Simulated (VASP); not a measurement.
Energy against volume of Ag2O (cuprite). These are PBE GGA, VASP's PBE PAW potentials (set 64) (plane waves; VASP) values and carry that method's errors. Numerical set-up: 520 eV cut-off, 7×7×7 Γ-centred mesh, first-order Methfessel-Paxton smearing of 0.10 eV, potentials Ag O.

| V (Å³/atom) | E (eV/atom) |
|---|---|
| 17.446 | -3.55974 |
| 18.003 | -3.57269 |
| 18.560 | -3.57681 |
| 19.117 | -3.57362 |

Fit these four points and predict the energy of the run at 19.673 Å³/atom.

A cubic in V^(−2/3), the third-order Birch-Murnaghan form, passes through the four points with V0 = 18.58 Å³/atom and B0 = 70 GPa, and gives -3.5644 eV/atom there. The run gave -3.5643 eV/atom, +0.1 meV/atom from the fit; all five points give B0 = 70 GPa.

The compound is Ag2O in the cuprite structure. It was relaxed first, which changed the volume by +5 %.
